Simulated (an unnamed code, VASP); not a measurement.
**GeS (puckered GeS bilayer, AB) in two plane-wave programs**

Wanted: the spread between two codes on one cell, functional and k mesh. Of the first pair: The structure shown is the start of the unnamed-code relaxation below; VASP solves that cell, so the two are compared at the walk's first step.

Main program and level: unnamed code; plane waves, with VASP 6.6.1 beside it; PBE with D3(BJ).

### 1. Set-up

The cell holds 8 atoms: 4 Ge and 4 S. Its edges and angles: a = 4.470 Å, b = 3.670 Å, c = 46.780 Å, α = 90.0°, β = 90.0°, γ = 90.0°. Vacuum lies along c.

### 2. The unnamed code: relaxation, PBE with D3(BJ)

The unnamed code runs on its default PAW (the set named soft_2) files.

The two programs are compared at the cell with which this relaxation starts, whose forces are those of its first step.

File input.yaml:

```yaml
crystal:
  lattice:
    - [4.47, 0.0, 0.0]
    - [0.0, 3.67, 0.0]
    - [0.0, 0.0, 46.7799999985]
  atoms:
    - { symbol: Ge, position: [0.06, 0.0, 0.4157759727] }
    - { symbol: S, position: [0.44, 0.5, 0.4179136383] }
    - { symbol: S, position: [0.94, 0.0, 0.4657973493] }
    - { symbol: Ge, position: [0.56, 0.5, 0.467935015] }
    - { symbol: Ge, position: [0.06, 0.5, 0.532064985] }
    - { symbol: S, position: [0.44, 0.0, 0.5342026507] }
    - { symbol: S, position: [0.94, 0.5, 0.5820863617] }
    - { symbol: Ge, position: [0.56, 0.0, 0.5842240273] }
  periodic: [true, true, false]
kpoints:
  mp_grid: { grid: [8, 8, 1] }
hamiltonian:
  xc: pbe
  dispersion: d3bj
scf:
  occupations: { method: fermi_dirac, width: 0.05 }
  convergence: { dr2_threshold: 1.0e-09 }
relax:
  f_tol: 0.004
  max_steps: 90
  cell: {}
output:
  write_potential: true
  write_density: true
  volumetric_format: npy
```

The run is started by

```console
$ dft run input.yaml --threads 4 --pin off --max-ram 8192MiB --backend cpu --events-out ev --progress --plain --runs-dir out
```

Numbers of over 12 decimals in the logs are rounded to 6 here.

What it wrote:

```text
Warning: relax.cell: scf.convergence.dr2_threshold = 1e-9 eV is looser than the 2.50238978395e-10 eV advised for a relaxation that steers and ends on the stress (1e-10 eV for each atom of the cell: 8, times the square of relax.cell.stress_2d_tol = 0.05 N/m over 17.9 Å (the atoms' height at the walk's start and 5 Å past either face), 2.796e-2 GPa, over a crystal's default 0.05). What an SCF threshold leaves in a stress goes as its square root, and in the free energy as the threshold itself, and one threshold admits the most on a small cell: [figures from the program's tests cut] Set scf.convergence.dr2_threshold to 2.50238978395e-10 eV or tighter. [rest of the remark cut]
Engine: dft, x86_64-unknown-linux-gnu
Pseudopotentials: kind: paw
Pseudopotential: Ge, paw, valence charge 14, recommended cutoff 420 eV (normal), Ge.paw
Pseudopotential: S, paw, valence charge 6, recommended cutoff 420 eV (normal), S.paw
Functional definition: PBE
  parameter kappa = 0.804
  parameter beta = 0.066725
  exchange = pbe_x(kappa = kappa, mu = beta*pi^2/3)
  correlation = pbe_c(beta = beta)
Crystal: 8 atoms, lattice volume = 767.421 Å³
Basis set: ecut = 420 eV, 15055 PW (Γ), exchange–correlation on 60×50×640 points (8 copies of the dense FFT grid, shifted against one another)
Bands: 48, of which v1, the nominal top of the filled ones, is band 40 counted from 1 (39 counted from 0)
Symmetry: 4 space group operations
Space group: Pmc21 (ITA 26), of the structure as read, at distance tolerance 9.2e-5 Å
k-points: 25 of 64 (time reversal used)
Non-local potential: Ge, projectors of the file, l = 0: 2, l = 1: 2, l = 2: 3, l = 3: 1
Non-local potential: S, projectors of the file, l = 0: 2, l = 1: 2, l = 2: 2
PAW form: soft (Blöchl's): semilocal exchange-correlation on the pseudo side does not see the compensation charge
PAW one-centre angular grid: Ge, 590 points (default); XC on 64 Gauss nodes
PAW one-centre angular grid: S, 110 points (default); XC on 64 Gauss nodes
Initial density: superposition of atomic densities (neutral atoms: chi_scale 0, normalization atom), corrected by the library's trained network
Initial wavefunctions: pseudopotential atomic-orbital guess
Functional: x = pbe(κ = 0.804, μ = 0.219515), c = pbe(β = 0.066725)
SCF iter   1: F=—  HF=-20792.232144 eV  |F-HF|=—  |Δ(HF+E_count)|=         —  Δρ=1.04e-3  dr2=2.11e-2  ethr=1.77e-3  ⟨swp⟩=9.6  Hψ=5565  notcnv=0
preconditioner: auto → Resta (q_TF=auto, 1.872 Å⁻¹)  ε∞=2.0  [insulator: Δε(μ)=1.453 eV  Ē_g=8.624 eV  σ=0.050 eV  W_gap=1.00  n_scr=86 (ndim 8)  ℏωp=8.5 eV  f_vac=0.746  D(μ)=0.00/eV (n_scr^D=0)  ε∞_Penn≈2.0  vacuum switching on, ρ_ref=5.4e-3 e/Å³]
SCF iter   2: F=—  HF=-20792.228825 eV  |F-HF|=—  |Δ(HF+E_count)|=   3.32e-3  Δρ=6.04e-4  dr2=1.67e-2  ethr=2.64e-5  ⟨swp⟩=4.0  Hψ=3512  notcnv=0  defer=56
SCF iter   3: F=—  HF=-20792.227252 eV  |F-HF|=—  |Δ(HF+E_count)|=   1.57e-3  Δρ=3.60e-4  dr2=1.98e-3  ethr=2.09e-5  ⟨swp⟩=2.0  Hψ=1483  notcnv=0  defer=56
SCF iter   4: F=—  HF=-20792.227553 eV  |F-HF|=—  |Δ(HF+E_count)|=   3.00e-4  Δρ=1.45e-4  dr2=2.05e-4  ethr=2.48e-6  ⟨swp⟩=3.2  Hψ=2202  notcnv=0  defer=56
SCF iter   5: F=—  HF=-20792.227640 eV  |F-HF|=—  |Δ(HF+E_count)|=   8.68e-5  Δρ=4.48e-5  dr2=1.96e-5  ethr=2.57e-7  ⟨swp⟩=3.4  Hψ=2482  notcnv=0  defer=56
SCF iter   6: F=—  HF=-20792.227787 eV  |F-HF|=—  |Δ(HF+E_count)|=   1.48e-4  Δρ=1.17e-5  dr2=1.15e-6  ethr=2.46e-8  ⟨swp⟩=2.7  Hψ=1931  notcnv=0  defer=56
SCF iter   7: F=—  HF=-20792.227693 eV  |F-HF|=—  |Δ(HF+E_count)|=   9.48e-5  Δρ=4.27e-6  dr2=1.52e-7  ethr=1.43e-9  ⟨swp⟩=2.9  Hψ=2338  notcnv=0  defer=56
SCF iter   8: F=—  HF=-20792.227693 eV  |F-HF|=—  |Δ(HF+E_count)|=   1.14e-7  Δρ=1.07e-6  dr2=1.35e-8  ethr=1.90e-10  ⟨swp⟩=2.9  Hψ=2363  notcnv=0  defer=56
SCF iter   9: F=-20792.227693 eV  HF=-20792.227693 eV  |F-HF|=1.72e-9  |Δ(HF+E_count)|=   1.58e-8  Δρ=2.85e-7  dr2=8.65e-10  ethr=1.25e-12  ⟨swp⟩=8.1  Hψ=9598  notcnv=0
SCF 1 converged in 9 iterations: F = -20792.227693 eV  dr2 = 8.65e-10
  greatest PAW one-centre occupation: 0.998 electrons in one spin orbital (limit 2), on the Ge atom at site 4 (counted from 0), in its partial waves of l = 2
relax step   1: F+E_penalty+E_count = -20792.22769264 eV  Δ(F+E_penalty+E_count) = +0.000e0 eV  max|allowed force component| = 2.567e-1 eV/Å  Δτ_max = 0.0000 Å  P = -2.226 N/m  Ω = 767.421 Å³  fix = [c, alpha, beta]  reactions: c +0.000 N/m  (9 SCF iters, accepted)
[...]
SCF 9 converged in 6 iterations: F = -20792.319474 eV  dr2 = 1.85e-10
relax step   9: F+E_penalty+E_count = -20792.31947378 eV  Δ(F+E_penalty+E_count) = +6.747e-4 eV  max|allowed force component| = 3.235e-3 eV/Å  Δτ_max = 0.0000 Å  P = +0.022 N/m  Ω = 742.033 Å³  fix = [c, alpha, beta]  reactions: c +0.000 N/m  stress off target by 3.98e-2 N/m on what of the cell is left free  SCF on the basis re-selected at this cell (its energy is not comparable with the rows above)  (6 SCF iters)
basis re-selected at this cell: Δ(F+E_penalty+E_count) = +6.747e-4 eV, ΔP = +0.001 N/m vs the last step (what re-selecting the basis moved, of the pressure what is left beyond the Pulay correction that the steps carried, after the strain that the cell walked since its last selection, with what the two solves' SCF thresholds leave and, on support functions, any second-order correction that the steps lacked; it is no m [...]
WARN: The input density's exchange-correlation potential varies sharply where the density is thin. Do not read a vacuum level from v_tot or v_xc, or from such a field of the output density. On a cell that repeats whose density bears no net charge and no dipole along the vacuum's axis use v_es (v_loc + v_h of the components); under efield.dipole_correction with no amplitude use v_es + v_field, which holds any external [...]
dispersion: the relaxed geometry stands within reach of a switch of an atom's C6, across which e_disp changes (each atom's share, over what another start of this relaxation can change, by strains that relax.cell.fix and crystal.periodic leave, which move a neighbour at the mean distance by 0.05 Å at the most, and each atom moved with its periodic images by 0.025 Å at the most, and none along a coordinate that relax.c [...]
SCF converged after 6 iterations
Free energy (F): -20792.319474 eV
Harris-Foulkes:  -20792.319473 eV  (|F-HF|=3.30e-7)
Internal energy: -20792.319474 eV  (E = F + TS)
E sigma→0 (E₀):  -20792.319474 eV
Entropy (-TS):   -0.000000 eV (-0.000 meV/atom)
Fermi energy:    -4.179368 eV
--- Per-component energies (eV) ---
  E_band       = -1582.812755
  E_kinetic    = 862.192018
  E_local      = -311728.222258  (includes V_loc(G=0)·N_el)
  E_nonlocal   = 1771.155004
  E_hartree    = 154675.227286
  E_xc         = -688.126194
  E_vxc        = -603.614148  (∫ρ·V_xc dr)
  E_paw        = -10460.790121  (= ΣΔE_a)
  E_vpaw       = -1234.781940  (= ΣTr[D̂ρ^β])
  E_aug_tail   = 0.001272  (compensation charges beyond the density's cutoff)
  E_ewald      = 144778.413465
  E_disp       = -2.169946  (pairwise vdW)
  E_smearing   = -0.000000  (= −TS)
  E_closure    = 0.000000  (closes the sum)
  Σ components = -20792.319474   (vs F -20792.319474, Δ=0.00e0)
--- Forces (eV/Å), atoms counted from 1 ---
  atom   1  Ge    -0.00248626     0.00000000    -0.00062725
  atom   2  S      0.00323459     0.00000000     0.00032078
  atom   3  S      0.00246768     0.00000000     0.00131976
  atom   4  Ge    -0.00321600     0.00000000    -0.00102777
  atom   5  Ge    -0.00321600     0.00000000     0.00102777
  atom   6  S      0.00246768     0.00000000    -0.00131976
  atom   7  S      0.00323459     0.00000000    -0.00032078
  atom   8  Ge    -0.00248626     0.00000000     0.00062725
  max |Σ_I F_I| component: 2.58e-9 eV/Å
--- 2D stress c σ (N/m, compression-positive) ---
        0.004854       0.000000       0.000000
        0.000000       0.039842       0.000000
        0.000000       0.000000       0.000000
  P = ½ c Tr σ = 0.0223 N/m
--- Band table (eV; the first three rows and the last of 25) ---
  k-point 0: bands = [... 36 lower, -6.5359, -6.4627, -5.2839, -4.9039, -3.4793, -2.2824, -2.0928, -2.0731, ... 4 higher]
  k-point 1: bands = [... 36 lower, -6.3934, -6.2092, -5.3009, -5.0120, -3.3679, -2.2241, -1.7118, -1.5850, ... 4 higher]
  k-point 2: bands = [... 36 lower, -6.0366, -5.9331, -5.4541, -5.4420, -3.0282, -2.8337, -2.6615, -1.9349, ... 4 higher]
  k-point 24: bands = [... 36 lower, -6.3580, -6.3580, -6.3309, -6.3309, -1.6265, -1.6265, -1.4790, -1.4790, ... 4 higher]
  the weakly bound empty levels are not read free of the cell's end (no_gap_told)
--- Relaxed structure (8 steps of the walk, 7 accepted, 1 SCFs on fresh bases) ---
  F+E_penalty+E_count = -20792.31947378 eV   max|allowed force component| = 3.235e-3 eV/Å   (the final SCF, on the basis selected at the relaxed cell)
  cell:  # Å, volume = 742.0327 Å³
    - [4.295040, 0.0, 0.0]
    - [0.0, 3.693138, 0.0]
    - [0.0, 0.0, 46.7799999985]
  atoms:
    - { symbol: Ge, position: [0.058411, 0, 0.414838] }
    - { symbol: S, position: [0.438297, 0.5, 0.419735] }
    - { symbol: S, position: [0.940936, 0, 0.465308] }
    - { symbol: Ge, position: [0.562357, 0.5, 0.470519] }
    - { symbol: Ge, position: [0.062357, 0.5, 0.529481] }
    - { symbol: S, position: [0.440936, 0, 0.534692] }
    - { symbol: S, position: [0.938297, 0.5, 0.580265] }
    - { symbol: Ge, position: [0.558411, 0, 0.585162] }
```

Elapsed: 58 s, on 4 threads of AMD EPYC 9R45 (Zen 5), shared host; peak memory 1.5 GiB.

The column dr2 measures how far the density is from self-consistency, as an energy; F and HF (Harris–Foulkes) agree once it is small.

### 3. VASP: single point, PBE with D3(BJ), start cell, pair 1

The same cell, functional, mesh and smearing now go to VASP, with its own data sets.

Lines of VASP's logs that name or quote its potential files are left out.

File INCAR:

```
SYSTEM = GeS
PREC = Accurate
ENCUT = 410
EDIFF = 1E-06
NELM = 120
ISMEAR = -1
SIGMA = 0.05
LREAL = .FALSE.
ALGO = Normal
GGA = PE
IVDW = 12
NBANDS = 49
LORBIT = 11
LWAVE = .FALSE.
LCHARG = .FALSE.
ISIF = 2
LDIPOL = .TRUE.
IDIPOL = 3
DIPOL = 0.5 0.5 0.5
LVHAR = .TRUE.
LASPH = .TRUE.
GGA_COMPAT = .FALSE.
EFERMI = MIDGAP
NELMDL = -8
KPAR = 2
```

File POSCAR:

```
GeS
1.0
    4.4700000000      0.0000000000      0.0000000000
    0.0000000000      3.6700000000      0.0000000000
    0.0000000000      0.0000000000     46.7800000000
Ge S
4 4
Direct
    0.0600000000      0.0000000000      0.4157759726
    0.5600000000      0.5000000000      0.4679350150
    0.0600000000      0.5000000000      0.5320649850
    0.5600000000      0.0000000000      0.5842240274
    0.4400000000      0.5000000000      0.4179136383
    0.9400000000      0.0000000000      0.4657973493
    0.4400000000      0.0000000000      0.5342026507
    0.9400000000      0.5000000000      0.5820863617
```

File KPOINTS:

```
Automatic mesh
0
Gamma
8 8 1
0 0 0
```

The projector-augmented-wave data sets are Ge_d and S (PBE family, release 64).

The run is started by

```console
$ mpirun -np 2 vasp_std
```

What it wrote:

```text
[banner, memory and clock lines left out]
running    2 mpi-ranks, on    1 nodes
 distrk:  each k-point on    1 cores,    2 groups
 distr:  one band on    1 cores,    1 groups

 POSCAR found type information on POSCAR GeS
 POSCAR found :  2 types and       8 ions
 LDA part: xc-table for (Slater+PW92), standard interpolation
 POSCAR, INCAR and KPOINTS ok, starting setup
 FFT: planning ... GRIDC
 FFT: planning ... GRID_SOFT
 FFT: planning ... GRID
 WAVECAR not read
 entering main loop
       N       E                     dE             d eps       ncg     rms          rms(c)
DAV:   1     0.656494968333E+03    0.65649E+03   -0.32630E+04  2890   0.154E+03
DAV:   2     0.765970456516E+02   -0.57990E+03   -0.56164E+03  3285   0.343E+02
DAV:   3    -0.302307623225E+02   -0.10683E+03   -0.10471E+03  3501   0.158E+02
DAV:   4    -0.370528522451E+02   -0.68221E+01   -0.67021E+01  2877   0.453E+01
DAV:   5    -0.373662873341E+02   -0.31344E+00   -0.31264E+00  3713   0.948E+00
DAV:   6    -0.373731906355E+02   -0.69033E-02   -0.68997E-02  3508   0.120E+00
DAV:   7    -0.373734959969E+02   -0.30536E-03   -0.30531E-03  3812   0.228E-01
DAV:   8    -0.373735064129E+02   -0.10416E-04   -0.10415E-04  3588   0.416E-02    0.122E+01
DAV:   9    -0.364486958867E+02    0.92481E+00   -0.20692E+00  3298   0.692E+00    0.843E+00
DAV:  10    -0.364505027079E+02   -0.18068E-02   -0.71639E-01  3268   0.320E+00    0.129E+00
DAV:  11    -0.364302768289E+02    0.20226E-01   -0.93900E-02  3179   0.195E+00    0.512E-01
DAV:  12    -0.364294780171E+02    0.79881E-03   -0.13158E-02  3068   0.553E-01    0.220E-01
DAV:  13    -0.364291964504E+02    0.28157E-03   -0.12475E-03  3316   0.289E-01    0.985E-02
DAV:  14    -0.364287598262E+02    0.43662E-03   -0.49276E-04  2899   0.255E-01    0.374E-02
[...]
DAV:  22    -0.364293857048E+02   -0.43876E-04   -0.10167E-06  1982   0.439E-03    0.242E-03
DAV:  23    -0.364294166244E+02   -0.30920E-04   -0.68956E-07  1864   0.473E-03    0.165E-03
DAV:  24    -0.364294300966E+02   -0.13472E-04   -0.41648E-07  1775   0.287E-03    0.133E-03
DAV:  25    -0.364294350357E+02   -0.49391E-05   -0.12573E-07  1705   0.267E-03    0.669E-04
DAV:  26    -0.364294391412E+02   -0.41055E-05   -0.11361E-07  1681   0.175E-03    0.426E-04
DAV:  27    -0.364294410558E+02   -0.19146E-05   -0.50384E-08  1681   0.114E-03    0.196E-04
DAV:  28    -0.364294427977E+02   -0.17419E-05   -0.65506E-08  1664   0.112E-03    0.122E-04
DAV:  29    -0.364294436894E+02   -0.89169E-06   -0.35168E-08  1632   0.832E-04
   1 F= -.38542343E+02 E0= -.38542343E+02  d E =-.660136E-07
```

[end of part 1 of 2]

[Lines on the potential files, build, host, timing and source positions are cut from VASP's logs without a mark.]

[Logs are printed without paths, hosts, clocks, repeated set-up lines and the standing remarks that a program may print on its own settings, such as how far it seeks lower states.]

[Hosts, paths, dates, database ids (printed as entryN), source tags and the programs' standing remarks are cut or masked in the printed files.]

[VASP runs that did not converge can be left out without a line of their own.]
